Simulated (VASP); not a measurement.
A 63-atom supercell of CdTe (zinc blende) holds I on the Te site with a neighbouring Cd vacancy in charge state -1. It is relaxed twice, with the total moment held at 0 and at 2 μB. Calculation: PBE GGA, VASP's PBE PAW potentials (set 64) (plane waves; VASP). Run with PREC = Normal, LREAL = Auto, ISYM = 0, NELECT = 566.0, EDIFF = 1E-5, 400 eV cut-off, 1×1×1 Γ-centred mesh, Gaussian smearing of 0.050 eV, potentials Cd Te I.

The cell is charged, with a uniform compensating background. The supercell is sampled at Γ alone, which is coarse: total energies, pressure and levels can be off, energies of defects by several tenths of an eV.

Task: Which spin state lies lower, and by how much?

Result: The state with 0 μB lies lower, by 0.57 eV.

The cell is a supercell with a defect, built from CdTe (zinc blende).
